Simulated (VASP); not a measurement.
# GeCl2: band edges, masses and strain, part 5 of 8

The runs below take GeCl2 at its given cell and follow the band edges through several levels. The cell is generated by rule, not measured, and may not be a known phase.

VASP 6.6.1, plane waves and PAW; the level of theory is named at each step.

So far, least gap on mesh and path (eV): step 3 (bands on a dense mesh, LDA) 1.71; step 5 (bands with spin-orbit coupling, LDA, spin-orbit coupling) 1.71.

**7. Dielectric tensor, Born charges and zone-centre modes (continued)**

Level of this step: LDA; plane waves and PAW (Ge_d, Cl); invented cell (VASP).

Parts of OUTCAR (step 7):

```text
   k-points           NKPTS =     72   k-points in BZ     NKDIM =     72   number of bands    NBANDS=     20

   NELECT =      28.0000    total number of electrons

  Total        3.9733366      3.9733366      3.9733366      0.0000000      0.0000000      0.0000000
  in kB      112.1567370    112.1567370    112.1567370      0.0000000      0.0000000      0.0000000
  external PRESSURE =     112.1567370 kB  Pullay stress =       0.0000000 kB

 POSITION                                       TOTAL-FORCE (eV/Angst)
 -----------------------------------------------------------------------------------
      0.00000      0.00000      0.00000        -0.000000     -0.000000      0.000000
      1.52513      1.52513      1.52513         0.000000      0.000000     -0.000000
      4.57539      4.57539      4.57539        -0.000000      0.000000      0.000000
 -----------------------------------------------------------------------------------
    total drift:                               -0.000000     -0.000000      0.000000

 MACROSCOPIC STATIC DIELECTRIC TENSOR (including local field effects in DFT)
 ------------------------------------------------------
           7.003608    -0.000000    -0.000000
          -0.000000     7.003608    -0.000000
          -0.000000     0.000000     7.003608
 ------------------------------------------------------

 PIEZOELECTRIC TENSOR (including local field effects)  for field in x, y, z        (C/m^2)
          XX          YY          ZZ          XY          YZ          ZX
  --------------------------------------------------------------------------------
  x     0.00000     0.00000     0.00000     0.00000     0.00000     0.00000
  y     0.00000     0.00000     0.00000     0.00000     0.00000     0.00000
  z     0.00000     0.00000     0.00000     0.00000     0.00000     0.00000

 BORN EFFECTIVE CHARGES (including local field effects) (in |e|, cummulative output)
 ---------------------------------------------------------------------------------
 ion    1
    1     4.22746     0.00000     0.00000
    2     0.00000     4.22746     0.00000
    3     0.00000     0.00000     4.22746
 ion    2
    1    -2.11373     0.00000     0.00000
    2     0.00000    -2.11373     0.00000
    3     0.00000     0.00000    -2.11373
 ion    3
    1    -2.11373     0.00000     0.00000
    2     0.00000    -2.11373     0.00000
    3     0.00000     0.00000    -2.11373

 Eigenvectors and eigenvalues of the dynamical matrix
 ----------------------------------------------------

   1 f  =    7.809010 THz    49.065459 2PiTHz  260.480548 cm-1    32.295457 meV
             X         Y         Z           dx          dy          dz
      0.000000  0.000000  0.000000    -0.000000    0.000000   -0.000000
      1.525130  1.525130  1.525130    -0.000000    0.000000    0.707107
      4.575390  4.575390  4.575390     0.000000   -0.000000   -0.707107

   2 f  =    7.809010 THz    49.065459 2PiTHz  260.480548 cm-1    32.295457 meV
             X         Y         Z           dx          dy          dz
      0.000000  0.000000  0.000000    -0.000000    0.000000   -0.000000
      1.525130  1.525130  1.525130     0.085725   -0.701891    0.000000
      4.575390  4.575390  4.575390    -0.085725    0.701891   -0.000000

   3 f  =    7.809010 THz    49.065459 2PiTHz  260.480548 cm-1    32.295457 meV
             X         Y         Z           dx          dy          dz
      0.000000  0.000000  0.000000     0.000000    0.000000   -0.000000
      1.525130  1.525130  1.525130    -0.701891   -0.085725    0.000000
      4.575390  4.575390  4.575390     0.701891    0.085725   -0.000000

   4 f  =    3.175379 THz    19.951494 2PiTHz  105.919241 cm-1    13.132306 meV
             X         Y         Z           dx          dy          dz
      0.000000  0.000000  0.000000     0.659139   -0.031239    0.190770
      1.525130  1.525130  1.525130    -0.493120    0.023371   -0.142720
      4.575390  4.575390  4.575390    -0.493120    0.023371   -0.142720

   5 f  =    3.175379 THz    19.951494 2PiTHz  105.919241 cm-1    13.132306 meV
             X         Y         Z           dx          dy          dz
      0.000000  0.000000  0.000000     0.192371    0.039222   -0.658247
      1.525130  1.525130  1.525130    -0.143918   -0.029343    0.492453
      4.575390  4.575390  4.575390    -0.143918   -0.029343    0.492453

   6 f  =    3.175379 THz    19.951494 2PiTHz  105.919241 cm-1    13.132306 meV
             X         Y         Z           dx          dy          dz
      0.000000  0.000000  0.000000     0.019043    0.685069    0.046386
      1.525130  1.525130  1.525130    -0.014247   -0.512519   -0.034702
      4.575390  4.575390  4.575390    -0.014247   -0.512519   -0.034702

   7 f/i=    0.070646 THz     0.443880 2PiTHz    2.356484 cm-1     0.292167 meV
             X         Y         Z           dx          dy          dz
      0.000000  0.000000  0.000000    -0.553828   -0.373486    0.286267
      1.525130  1.525130  1.525130    -0.370143   -0.249614    0.191322
      4.575390  4.575390  4.575390    -0.370143   -0.249614    0.191322

   8 f/i=    0.070646 THz     0.443880 2PiTHz    2.356484 cm-1     0.292167 meV
             X         Y         Z           dx          dy          dz
      0.000000  0.000000  0.000000    -0.282759   -0.089270   -0.663509
      1.525130  1.525130  1.525130    -0.188978   -0.059663   -0.443447
      4.575390  4.575390  4.575390    -0.188978   -0.059663   -0.443447

   9 f/i=    0.070646 THz     0.443880 2PiTHz    2.356484 cm-1     0.292167 meV
             X         Y         Z           dx          dy          dz
      0.000000  0.000000  0.000000     0.376149   -0.617013   -0.077284
      1.525130  1.525130  1.525130     0.251394   -0.412371   -0.051651
      4.575390  4.575390  4.575390     0.251394   -0.412371   -0.051651

 MACROSCOPIC STATIC DIELECTRIC TENSOR IONIC CONTRIBUTION
 ------------------------------------------------------
          39.080706     0.000000    -0.000000
           0.000000    39.080706     0.000000
          -0.000000     0.000000    39.080706
 ------------------------------------------------------

 ELASTIC MODULI CONTR FROM IONIC RELAXATION (kBar)
 Direction    XX          YY          ZZ          XY          YZ          ZX
 --------------------------------------------------------------------------------
 XX          -0.0000     -0.0000     -0.0000     -0.0000     -0.0000     -0.0000
 YY          -0.0000     -0.0000     -0.0000     -0.0000     -0.0000      0.0000
 ZZ          -0.0000     -0.0000     -0.0000     -0.0000     -0.0000     -0.0000
 XY          -0.0000     -0.0000      0.0000   -207.7936     -0.0000      0.0000
 YZ          -0.0000     -0.0000     -0.0000     -0.0000   -207.7936     -0.0000
 ZX          -0.0000     -0.0000     -0.0000      0.0000     -0.0000   -207.7936
 --------------------------------------------------------------------------------

 PIEZOELECTRIC TENSOR IONIC CONTR  for field in x, y, z        (C/m^2)
          XX          YY          ZZ          XY          YZ          ZX
  --------------------------------------------------------------------------------
  x    -0.00000    -0.00000    -0.00000    -0.00000    -0.00000    -0.00000
  y    -0.00000    -0.00000    -0.00000    -0.00000    -0.00000     0.00000
  z    -0.00000     0.00000     0.00000    -0.00000     0.00000     0.00000

[... 8 parts as in an earlier step ...]

[... 2 further parts left out ...]
```

Energies printed during the response cycles are not total energies of the cell.

This step gave:

```yaml
bands: 20
irreducible_k_points: 72
pressure_of_the_cell: 11.22 GPa
largest_force_of_the_cell: 0 eV/Å
fermi_energy: 4.752 eV
conduction_bottom_at_k: 0.1667, 0.1667, 0
least_direct_gap_at_k: 0.25, 0.1667, 0
gap_on_the_k_mesh: 1.716 eV
least_direct_gap_on_the_k_mesh: 3.278 eV
```

Electronic dielectric tensor with local fields:

```
7.00 0.00 0.00
0.00 7.00 0.00
0.00 0.00 7.00
```

Ionic part of the static dielectric tensor:

```
39.08  0.00  0.00
 0.00 39.08  0.00
 0.00  0.00 39.08
```

Born effective charge (e), principal values of the symmetric part by kind of site:

```tsv
atom	atoms with these values	low	middle	high	mean
Ge1	1	4.23	4.23	4.23	4.23
Cl2	2	-2.11	-2.11	-2.11	-2.11
```

In full for Ge1:

```
4.23 0.00 0.00
0.00 4.23 0.00
0.00 0.00 4.23
```

Lines of the infrared spectrum (strongest = 100):

```tsv
position (cm⁻¹)	lines merged	squared mode dipole, relative
106	3	100
260	3	0.0
```

Transverse limit, no LO-TO splitting. The modes at Γ (shares of kinetic energy by element, %):

```tsv
mode	frequency (cm⁻¹)	symmetry	IR	Ge %	Cl %
1	-2.4	acoustic	2.4e-4	53	47
2	-2.4	acoustic	2.4e-4	53	47
3	-2.4	acoustic	2.4e-4	53	47
4	105.9	T1u	0.50	47	53
5	105.9	T1u	0.50	47	53
6	105.9	T1u	0.50	47	53
7	260.5	T2g	0	0	100
8	260.5	T2g	0	0	100
9	260.5	T2g	0	0	100
```

Displacements in mode 5 (105.9 cm⁻¹), the largest set to 1:
```
Ge1  0.27  0.06 -0.93
Cl2 -0.29 -0.06  1.00
Cl3 -0.29 -0.06  1.00
```

Displacements in mode 9 (260.5 cm⁻¹), the largest set to 1:
```
Ge1  0.00  0.00  0.00
Cl2  0.00  0.00  1.00
Cl3  0.00  0.00 -1.00
```

**8. Bands on the mesh of the strain series**

The unstrained gap is taken on the mesh of the strained cells, so that mesh errors cancel.

Input file INCAR:

```
SYSTEM = GeCl2
PREC = Accurate
ENCUT = 410
EDIFF = 1E-06
NELM = 100
ISMEAR = 0
SIGMA = 0.02
LREAL = .FALSE.
ALGO = Normal
GGA = CA
NBANDS = 27
LORBIT = 11
LWAVE = .FALSE.
LCHARG = .FALSE.
KPAR = 4
ISIF = 2
```

Input file POSCAR:

```
GeCl2
1.0
    0.0000000000      3.0502600000      3.0502600000
    3.0502600000      0.0000000000      3.0502600000
    3.0502600000      3.0502600000      0.0000000000
Ge Cl
1 2
Direct
    0.0000000000      0.0000000000      0.0000000000
    0.2500000000      0.2500000000      0.2500000000
    0.7500000000      0.7500000000      0.7500000000
```

Input file KPOINTS:

```
Automatic mesh
0
Gamma
8 8 8
0 0 0
```

Input file KPOINTS_OPT:

```
Line mode
16
Line-mode
Reciprocal
  0.00000000   0.00000000   0.00000000 GAMMA
  0.50000000   0.00000000   0.50000000 X

  0.50000000   0.00000000   0.50000000 X
  0.50000000   0.25000000   0.75000000 W

  0.50000000   0.25000000   0.75000000 W
  0.37500000   0.37500000   0.75000000 K

  0.37500000   0.37500000   0.75000000 K
  0.00000000   0.00000000   0.00000000 GAMMA

  0.00000000   0.00000000   0.00000000 GAMMA
  0.50000000   0.50000000   0.50000000 L

  0.50000000   0.50000000   0.50000000 L
  0.62500000   0.25000000   0.62500000 U

  0.62500000   0.25000000   0.62500000 U
  0.50000000   0.25000000   0.75000000 W

  0.50000000   0.25000000   0.75000000 W
  0.50000000   0.50000000   0.50000000 L

  0.50000000   0.50000000   0.50000000 L
  0.37500000   0.37500000   0.75000000 K

  0.62500000   0.25000000   0.62500000 U
  0.50000000   0.00000000   0.50000000 X
```

PAW data sets: Ge_d and Cl (LDA family, release 64).

On the command line:

```bash
> mpirun -np 4 vasp_std
```

Output:

```text
[... set-up lines as in an earlier step ...]
 entering main loop
       N       E                     dE             d eps       ncg     rms          rms(c)
DAV:   1     0.214631891733E+03    0.21463E+03   -0.11222E+04  2075   0.179E+03
DAV:   2     0.183115035273E+02   -0.19632E+03   -0.18054E+03  1798   0.524E+02
DAV:   3    -0.106581488075E+02   -0.28970E+02   -0.28584E+02  1861   0.102E+02
DAV:   4    -0.117026143935E+02   -0.10445E+01   -0.10432E+01  1899   0.208E+01
DAV:   5    -0.117225738065E+02   -0.19959E-01   -0.19955E-01  1941   0.325E+00    0.841E+00
DAV:   6    -0.114140265847E+02    0.30855E+00   -0.53753E-01  2279   0.452E+00    0.503E+00
DAV:   7    -0.113979949977E+02    0.16032E-01   -0.14364E-01  1997   0.169E+00    0.207E+00
DAV:   8    -0.113961655285E+02    0.18295E-02   -0.22959E-02  2194   0.128E+00    0.201E-01
DAV:   9    -0.113954843402E+02    0.68119E-03   -0.27313E-03  2336   0.500E-01    0.557E-02
DAV:  10    -0.113955047225E+02   -0.20382E-04   -0.15106E-04  1898   0.627E-02    0.313E-02
DAV:  11    -0.113955077118E+02   -0.29894E-05   -0.93048E-06  1800   0.310E-02    0.669E-03
DAV:  12    -0.113955077620E+02   -0.50212E-07   -0.15189E-06  1722   0.140E-02
   1 F= -.11395508E+02 E0= -.11395508E+02  d E =-.247326E-36
 Start KPOINTS_OPT (optional k-point list driver)
k-point batch [1-29\160]
       N       E                     dE             ncg
DAV:   1    -0.438140339598E+02   -0.17685E+05     2096
DAV:   2    -0.571821242907E+04   -0.56744E+04     1784
DAV:   3    -0.652275067658E+04   -0.80454E+03     1835
DAV:   4    -0.655034815052E+04   -0.27597E+02     1867
DAV:   5    -0.655084847748E+04   -0.50033E+00     1925
DAV:   6    -0.655086236801E+04   -0.13891E-01     1909
DAV:   7    -0.655086285923E+04   -0.49122E-03     1947
DAV:   8    -0.655086287891E+04   -0.19680E-04     1931
DAV:   9    -0.655086287959E+04   -0.68160E-06     1246
[...]
k-point batch [146-160\160]
       N       E                     dE             ncg
DAV:   1     0.116814643971E+05   -0.12687E+05     1100
DAV:   2     0.874152300473E+04   -0.29399E+04      939
DAV:   3     0.831490871867E+04   -0.42661E+03      953
DAV:   4     0.829987859789E+04   -0.15030E+02      936
DAV:   5     0.829960185070E+04   -0.27675E+00      963
DAV:   6     0.829959409543E+04   -0.77553E-02      952
DAV:   7     0.829959381788E+04   -0.27755E-03      979
DAV:   8     0.829959380680E+04   -0.11079E-04      963
DAV:   9     0.829959380644E+04   -0.36071E-06      563
```

Run time: 33 s. Hardware: 4 MPI ranks of Intel Xeon Platinum 8488C (Sapphire Rapids), shared host; peak memory 0.7 GiB.

From OUTCAR (step 8):

```text
   k-points           NKPTS =     29   k-points in BZ     NKDIM =     29   number of bands    NBANDS=     27

   NELECT =      28.0000    total number of electrons

 E-fermi :   4.8132

 k-point     2 :       0.1250    0.0000    0.0000
  band No.  band energies     occupation
    ...
     10       0.3874      2.00000
     11       0.3874      2.00000
     12       2.0200      2.00000
     13       2.0200      2.00000
     14       2.9886      2.00000
     15       6.8074      0.00000
     16       6.8454      0.00000
     17       6.8454      0.00000
     18      11.9963      0.00000
     19      11.9963      0.00000
    ...

  Total        3.9821148      3.9821148      3.9821148     -0.0000000      0.0000000      0.0000000
  in kB      112.4045226    112.4045226    112.4045226     -0.0000000      0.0000000      0.0000000
  external PRESSURE =     112.4045226 kB  Pullay stress =       0.0000000 kB

 POSITION                                       TOTAL-FORCE (eV/Angst)
 -----------------------------------------------------------------------------------
      0.00000      0.00000      0.00000         0.000000      0.000000      0.000000
      1.52513      1.52513      1.52513         0.000000      0.000000      0.000000
      4.57539      4.57539      4.57539        -0.000000     -0.000000     -0.000000
 -----------------------------------------------------------------------------------
    total drift:                               -0.000000     -0.000000      0.000000

  FREE ENERGIE OF THE ION-ELECTRON SYSTEM (eV)
  ---------------------------------------------------
  free  energy   TOTEN  =       -11.3955077620 eV

  energy  without entropy=      -11.3955077620  energy(sigma->0) =      -11.39550776

[... 10 parts as in an earlier step ...]

[... 6 further parts left out ...]
```

Numbers from this step:

* SCF cycles: 12
* bands: 27
* irreducible k-points: 29
* Fermi energy: 4.813 eV
* pressure: 11.24 GPa
* least gap on mesh and path: 1.716 eV
* least direct gap on mesh and path: 3.239 eV
* conduction bottom at k: 0.1667, 0, 0.1667
* least direct gap at k: 0.25, 0.125, 0

Electronic bands along the path, in eV, zero at the valence-band top; v1 is the highest filled band, c1 the lowest empty one:

```tsv
point	v4	v3	v2	v1	c1	c2	c3	c4
Γ	-4.22	-2.50	-2.50	-2.50	1.97	1.97	1.97	6.99
0.47 of the way	-2.88	-1.87	-1.87	-1.76	1.79	3.62	3.62	7.69
X	-2.00	-1.27	-1.27	-0.77	2.89	5.61	5.61	6.92
0.53 of the way	-2.40	-1.51	-1.20	-0.86	3.70	4.60	5.33	7.54
W	-4.01	-1.09	-1.09	-0.98	3.94	4.67	4.67	7.86
0.47 of the way	-3.20	-1.34	-1.14	-0.96	4.17	4.34	4.95	7.52
K	-2.45	-1.88	-1.19	-0.93	4.22	4.60	4.90	7.08
0.47 of the way	-3.99	-3.43	-1.65	-0.77	2.94	3.44	4.17	7.59
Γ	-4.22	-2.50	-2.50	-2.50	1.97	1.97	1.97	6.99
0.47 of the way	-4.20	-2.88	-2.88	-0.79	2.75	2.75	2.92	8.13
L	-4.14	-3.39	-3.39	0.00	4.17	4.17	5.47	7.86
0.47 of the way	-3.61	-2.70	-2.05	-0.39	4.27	4.31	5.21	6.87
U	-2.45	-1.88	-1.19	-0.93	4.22	4.60	4.90	7.08
0.53 of the way	-3.20	-1.34	-1.14	-0.96	4.17	4.34	4.95	7.52
W	-4.01	-1.09	-1.09	-0.98	3.94	4.67	4.67	7.86
0.53 of the way	-4.13	-2.25	-1.93	-0.49	4.21	4.39	5.13	6.90
L	-4.14	-3.39	-3.39	0.00	4.17	4.17	5.47	7.86
0.53 of the way	-3.46	-2.57	-1.83	-0.49	4.29	4.36	5.13	6.83
K	-2.45	-1.88	-1.19	-0.93	4.22	4.60	4.90	7.08
jump to U	-2.45	-1.88	-1.19	-0.93	4.22	4.60	4.90	7.08
0.47 of the way	-1.72	-1.71	-1.46	-0.82	3.39	5.09	5.39	7.23
X	-2.00	-1.27	-1.27	-0.77	2.89	5.61	5.61	6.92
```

Of the projections kept (Ge, Cl), the largest for each band there; the rest of the weight can lie on other orbitals:

```tsv
point	v4	v3	v2	v1	c1	c2	c3	c4
Γ	Cl 0.96	Cl 0.82	Cl 0.82	Cl 0.82	Ge 0.68	Ge 0.68	Ge 0.68	Ge 1.00
X	Cl 0.52	Cl 0.98	Cl 0.98	Cl 1.00	Ge 0.77	Ge 0.71	Ge 0.71	Cl 0.68
W	Cl 0.87	Cl 0.59	Cl 0.98	Cl 1.00	Ge 0.94	Ge 0.65	Ge 0.65	Cl 0.62
K	Cl 0.89	Cl 0.97	Cl 0.59	Cl 0.99	Ge 0.61	Ge 0.80	Ge 0.73	Cl 0.67
Γ	Cl 0.96	Cl 0.82	Cl 0.82	Cl 0.82	Ge 0.68	Ge 0.68	Ge 0.68	Ge 1.00
L	Cl 0.90	Cl 0.96	Cl 0.96	Cl 0.70	Ge 0.66	Ge 0.66	Ge 0.55	Ge 0.83
```

For the least gap on mesh and path, step 3 gave 1.71 eV; this run, with k-mesh 8×8×8 and points per path segment 16, gives 1.72 eV.

**9. Strained cell, atoms relaxed, strain hydrostatic -0.5 %**

Strain can move atoms inside the cell where symmetry leaves them free, so a relaxation comes before the gap is read.

Edit INCAR of step 8 so:

```diff
@@ -10,3 +10,3 @@
 GGA = CA
-NBANDS = 27
+NBANDS = 20
 LORBIT = 11
@@ -15,2 +15,5 @@
 KPAR = 4
+IBRION = 2
+NSW = 30
 ISIF = 2
+EDIFFG = -0.003
```

Input file POSCAR:

```
GeCl2
1.0
    0.0000000000      3.0350087000      3.0350087000
    3.0350087000      0.0000000000      3.0350087000
    3.0350087000      3.0350087000      0.0000000000
Ge Cl
1 2
Direct
    0.0000000000      0.0000000000      0.0000000000
    0.2500000000      0.2500000000      0.2500000000
    0.7500000000      0.7500000000      0.7500000000
```

KPOINTS is that of step 8.

On the command line:

```bash
> mpirun -np 4 vasp_std
```

Output:

```text
[... set-up lines as in an earlier step ...]
 entering main loop
       N       E                     dE             d eps       ncg     rms          rms(c)
DAV:   1     0.216789416534E+03    0.21679E+03   -0.12185E+04  1384   0.242E+03
DAV:   2     0.163083380911E+02   -0.20048E+03   -0.19072E+03  1268   0.584E+02
DAV:   3    -0.106458738979E+02   -0.26954E+02   -0.26632E+02  1352   0.129E+02
DAV:   4    -0.116224020351E+02   -0.97653E+00   -0.97503E+00  1352   0.268E+01
DAV:   5    -0.116477283022E+02   -0.25326E-01   -0.25325E-01  1464   0.464E+00    0.873E+00
DAV:   6    -0.113493580066E+02    0.29837E+00   -0.68028E-01  1700   0.600E+00    0.525E+00
DAV:   7    -0.113331069192E+02    0.16251E-01   -0.16451E-01  1348   0.225E+00    0.205E+00
DAV:   8    -0.113313783971E+02    0.17285E-02   -0.25997E-02  1552   0.172E+00    0.158E-01
DAV:   9    -0.113308890049E+02    0.48939E-03   -0.25991E-03  1792   0.621E-01    0.517E-02
DAV:  10    -0.113309075726E+02   -0.18568E-04   -0.13717E-04  1320   0.851E-02    0.306E-02
DAV:  11    -0.113309102705E+02   -0.26979E-05   -0.90288E-06  1284   0.267E-02    0.631E-03
DAV:  12    -0.113309100678E+02    0.20275E-06   -0.27083E-06  1148   0.277E-02
   1 F= -.11330910E+02 E0= -.11330910E+02  d E =-.113309E+02
 curvature:   0.00 expect dE= 0.000E+00 dE for cont linesearch  0.000E+00
 trial: gam= 0.00000 g(F)=  0.227E-45 g(S)=  0.000E+00 ort = 0.000E+00 (trialstep = 0.100E+01)
 search vector abs. value=  0.100E-09
 reached required accuracy - stopping structural energy minimisation
```

The job ended after 6.8 s (4 MPI ranks; peak memory 0.55 GiB).

OUTCAR, selected parts (step 9):

```text
   ENCUT  =  410.0 eV  30.13 Ry    5.49 a.u.   7.09  7.09  7.09*2*pi/ulx,y,z

   NELECT =      28.0000    total number of electrons

 E-fermi :   5.0455

 k-point     1 :       0.0000    0.0000    0.0000
  band No.  band energies     occupation
    ...
     10       0.5205      2.00000
     11       0.5205      2.00000
     12       2.2805      2.00000
     13       2.2805      2.00000
     14       2.2805      2.00000
     15       6.7717      0.00000
     16       6.7717      0.00000
     17       6.7717      0.00000
     18      11.7657      0.00000
     19      11.7657      0.00000
    ...

  Total        4.4470996      4.4470996      4.4470996      0.0000000      0.0000000     -0.0000000
  in kB      127.4317415    127.4317415    127.4317415      0.0000000      0.0000000     -0.0000000
  external PRESSURE =     127.4317415 kB  Pullay stress =       0.0000000 kB

 POSITION                                       TOTAL-FORCE (eV/Angst)
 -----------------------------------------------------------------------------------
      0.00000      0.00000      0.00000        -0.000000      0.000000      0.000000
      1.51750      1.51750      1.51750        -0.000000     -0.000000     -0.000000
      4.55251      4.55251      4.55251         0.000000      0.000000      0.000000
 -----------------------------------------------------------------------------------
    total drift:                               -0.000000     -0.000000      0.000000

  FREE ENERGIE OF THE ION-ELECTRON SYSTEM (eV)
  ---------------------------------------------------
  free  energy   TOTEN  =       -11.3309100678 eV

  energy  without entropy=      -11.3309100678  energy(sigma->0) =      -11.33091007

[... 5 parts as in an earlier step ...]

[... 12 further parts left out ...]
```

The forces vanish from the start, and no atom moves.

Numbers from this step:

* bands: 20
* free energy (TOTEN): -11.33 eV
* Fermi energy: 5.045 eV
* pressure: 12.74 GPa
* conduction bottom at k: 0.125, 0.125, 0
* gap on the k-mesh: 1.692 eV
* least direct gap on the k-mesh: 3.216 eV

(Continued in part 6 of 8.)

[Lines on the potential files, build, host, timing and source positions are cut from VASP's logs without a mark.]

[Logs are printed without paths, hosts, clocks, repeated set-up lines and the standing remarks that a program may print on its own settings, such as how far it seeks lower states.]

[Hosts, paths, dates, database ids (printed as entryN), source tags and the programs' standing remarks are cut or masked in the printed files.]

[In band tables of VASP the shares of atoms and orbitals are scaled to a sum of 1 inside the atoms' spheres.]
